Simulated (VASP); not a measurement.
Calculation: HSEsol screened hybrid, VASP's PBE PAW potentials (set 64) (plane waves; VASP).

VASP ran on this input.

POSCAR:
```
YN
1
    0.0000000000     2.4524426897     2.4524426897
    2.4524426897     0.0000000000     2.4524426897
    2.4524426897     2.4524426897     0.0000000000
Y N
1 1
Direct
  0.0000000000   0.0000000000   0.0000000000
  0.5000000000   0.5000000000   0.5000000000
```

### INCAR
```
! general
SYSTEM  =YN
PREC    =Accurate
ENCUT   =520
LREAL   =F
LASPH   =T
ISYM    =3

! electronic loop
EDIFF   =1E-6
NELM    =60
ALGO    =Normal
LMAXMIX =4

! smearing
ISMEAR  =0
SIGMA   =0.05

! functional
GGA     =PS
LHFCALC =T
AEXX    =0.25
HFSCREEN=0.2
PRECFOCK=Fast

! ions
ISIF    =2

! output
LWAVE   =F
LCHARG  =F
```

KPOINTS:
```
Automatic mesh
0
gamma
  8 8 8
```

KPOINTS_OPT:
```
named points and PBE's band edges
8
Reciprocal
  0.000000   0.000000   0.000000 1 ! GAMMA
  0.500000   0.000000   0.500000 1 ! X
  0.500000   0.500000   0.500000 1 ! L
  0.500000   0.250000   0.750000 1 ! W
  0.375000   0.375000   0.750000 1 ! K
  0.625000   0.250000   0.625000 1 ! U
  0.035710   0.000000   0.035710 1 ! near an edge
  0.464290   0.000000   0.464290 1 ! near an edge
```

POTCAR, in this order: Y_sv N (PBE.64 set). Program: vasp_std. Read from the step before: WAVECAR.

The run wrote:

File OSZICAR:
```
       N       E                     dE             d eps       ncg     rms          rms(c)
DAV:   1    -0.219705514908E+02   -0.21971E+02   -0.48002E-01   700   0.604E+00    0.188E+00
DAV:   2    -0.219733816238E+02   -0.28301E-02   -0.13316E-02   856   0.128E+00    0.146E+00
DAV:   3    -0.219708824494E+02    0.24992E-02   -0.22917E-03   892   0.503E-01    0.104E+00
DAV:   4    -0.219702495252E+02    0.63292E-03   -0.10392E-03  1064   0.290E-01    0.685E-01
DAV:   5    -0.219700761787E+02    0.17335E-03   -0.23817E-04   988   0.134E-01    0.416E-01
DAV:   6    -0.219700297753E+02    0.46403E-04   -0.56873E-05   988   0.642E-02    0.248E-01
DAV:   7    -0.219700162558E+02    0.13519E-04   -0.12253E-05  1016   0.300E-02    0.150E-01
DAV:   8    -0.219700128287E+02    0.34271E-05   -0.33384E-06   844   0.164E-02    0.907E-02
DAV:   9    -0.219700119502E+02    0.87852E-06   -0.94985E-07   432   0.105E-02
   1 F= -.21970012E+02 E0= -.21970012E+02  d E =-.202947E-14
       N       E                     dE             ncg
```

File OUTCAR:
```
------------------------ aborting loop because EDIFF is reached ----------------------------------------
  FORCE on cell =-STRESS in cart. coord.  units (eV):
  Direction    XX          YY          ZZ          XY          YZ          ZX
  --------------------------------------------------------------------------------------
  Total       -1.1069042     -1.1069042     -1.1069042      0.0000000     -0.0000000      0.0000000
  in kB      -60.1165443    -60.1165443    -60.1165443      0.0000000     -0.0000000      0.0000000
  external PRESSURE =     -60.1165443 kB  Pullay stress =       0.0000000 kB
  volume of cell :       29.50
      direct lattice vectors                 reciprocal lattice vectors
     0.000000000  2.452442690  2.452442690    -0.203878363  0.203878363  0.203878363
     2.452442690  0.000000000  2.452442690     0.203878363 -0.203878363  0.203878363
     2.452442690  2.452442690  0.000000000     0.203878363  0.203878363 -0.203878363
 POSITION                                       TOTAL-FORCE (eV/Angst)
 -----------------------------------------------------------------------------------
      0.00000      0.00000      0.00000        -0.000000     -0.000000     -0.000000
      2.45244      2.45244      2.45244         0.000000      0.000000      0.000000
 -----------------------------------------------------------------------------------
    total drift:                                0.000000     -0.000000     -0.000000
  FREE ENERGIE OF THE ION-ELECTRON SYSTEM (eV)
  ---------------------------------------------------
  free  energy   TOTEN  =       -21.9700119502 eV

  energy  without entropy=      -21.9700119502  energy(sigma->0) =      -21.97001195

  exchange ACFDT corr.  =         0.00000000  see jH, gK, PRB 81, 115126
```
(Selected blocks of OUTCAR.)

The compound is YN in the rock salt structure. It was relaxed first.
